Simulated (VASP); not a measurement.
These are Hartree-Fock, VASP's PBE PAW potentials (set 64) (plane waves; VASP) values and carry that method's errors.

VASP input:

**INCAR**
```
SYSTEM = PbS
PREC = Accurate; ENCUT = 520; LREAL = .FALSE.
LASPH = .TRUE.; ISYM = 3
EDIFF = 1E-6; NELM = 60; ALGO = Normal
LMAXMIX = 4
ISMEAR = 0; SIGMA = 0.05
GGA = PE; AGGAC = 0.0; ALDAC = 0.0
LHFCALC = .TRUE.; AEXX = 1.0; HFRCUT = -1
PRECFOCK = Fast
ISIF = 2
LWAVE = .FALSE.; LCHARG = .FALSE.
```

POSCAR:
```
PbS
1.0
  0.0000000000   3.0024808368   3.0024808368
  3.0024808368   0.0000000000   3.0024808368
  3.0024808368   3.0024808368   0.0000000000
Pb S
1 1
Cartesian
  0.0000000000   0.0000000000   0.0000000000
  3.0024808368   3.0024808368   3.0024808368
```

File KPOINTS:
```
Automatic mesh
0
Gamma
6 6 6
0 0 0
```

**KPOINTS_OPT**
```
named points and PBE's band edges
7
Reciprocal
  0.000000   0.000000   0.000000 1 ! GAMMA
  0.500000   0.000000   0.500000 1 ! X
  0.500000   0.500000   0.500000 1 ! L
  0.500000   0.250000   0.750000 1 ! W
  0.375000   0.375000   0.750000 1 ! K
  0.625000   0.250000   0.625000 1 ! U
  0.464290   0.464290   0.464290 1 ! near an edge
```

POTCAR, in this order: Pb_d S (PBE.64 set). Program: vasp_std. Read from the step before: WAVECAR.

Output

**OSZICAR**
```
       N       E                     dE             d eps       ncg     rms          rms(c)
DAV:   1    -0.173561549512E+02   -0.17356E+02   -0.45317E+00   448   0.277E+01    0.345E+00
DAV:   2    -0.176513102454E+02   -0.29516E+00   -0.87281E-01   484   0.925E+00    0.336E+00
DAV:   3    -0.176521476171E+02   -0.83737E-03   -0.95429E-02   502   0.229E+00    0.254E+00
DAV:   4    -0.176289139014E+02    0.23234E-01   -0.16541E-02   484   0.138E+00    0.165E+00
DAV:   5    -0.176223692625E+02    0.65446E-02   -0.17802E-02   448   0.136E+00    0.102E+00
DAV:   6    -0.176234846513E+02   -0.11154E-02   -0.11727E-02   474   0.983E-01    0.642E-01
DAV:   7    -0.176241043215E+02   -0.61967E-03   -0.33285E-03   454   0.531E-01    0.372E-01
DAV:   8    -0.176236282253E+02    0.47610E-03   -0.43583E-04   490   0.235E-01    0.164E-01
DAV:   9    -0.176233034548E+02    0.32477E-03   -0.45773E-04   460   0.171E-01    0.396E-02
DAV:  10    -0.176233213077E+02   -0.17853E-04   -0.51200E-04   460   0.125E-01    0.529E-02
DAV:  11    -0.176233894209E+02   -0.68113E-04   -0.22135E-04   460   0.844E-02    0.757E-02
DAV:  12    -0.176233949891E+02   -0.55681E-05   -0.31231E-05   476   0.432E-02    0.648E-02
DAV:  13    -0.176233807853E+02    0.14204E-04   -0.36388E-06   504   0.261E-02    0.389E-02
DAV:  14    -0.176233772645E+02    0.35208E-05   -0.15092E-05   486   0.247E-02    0.188E-02
DAV:  15    -0.176233799151E+02   -0.26506E-05   -0.11980E-05   476   0.194E-02    0.646E-03
DAV:  16    -0.176233811451E+02   -0.12300E-05   -0.33271E-06   408   0.115E-02    0.308E-03
DAV:  17    -0.176233807551E+02    0.39000E-06   -0.20802E-07   248   0.521E-03
   1 F= -.17623381E+02 E0= -.17623381E+02  d E =-.138829E-20
       N       E                     dE             ncg
```

**OUTCAR**
```
------------------------ aborting loop because EDIFF is reached ----------------------------------------
  FORCE on cell =-STRESS in cart. coord.  units (eV):
  Direction    XX          YY          ZZ          XY          YZ          ZX
  --------------------------------------------------------------------------------------
  Total        1.7368227      1.7368227      1.7368227      0.0000000      0.0000000     -0.0000000
  in kB       51.4038138     51.4038138     51.4038138      0.0000000      0.0000000     -0.0000000
  external PRESSURE =      51.4038138 kB  Pullay stress =       0.0000000 kB
  volume of cell :       54.13
      direct lattice vectors                 reciprocal lattice vectors
     0.000000000  3.002480837  3.002480837    -0.166528956  0.166528956  0.166528956
     3.002480837  0.000000000  3.002480837     0.166528956 -0.166528956  0.166528956
     3.002480837  3.002480837  0.000000000     0.166528956  0.166528956 -0.166528956
  FREE ENERGIE OF THE ION-ELECTRON SYSTEM (eV)
  ---------------------------------------------------
  free  energy   TOTEN  =       -17.6233807551 eV

  energy  without entropy=      -17.6233807551  energy(sigma->0) =      -17.62338076

  exchange ACFDT corr.  =         0.00000000  see jH, gK, PRB 81, 115126
```
(Selected blocks of OUTCAR.)

The compound is PbS in the rock salt structure. The cell was relaxed with PBE and held fixed in this Hartree-Fock run, so the pressure in the log is not that of a cell relaxed with Hartree-Fock.
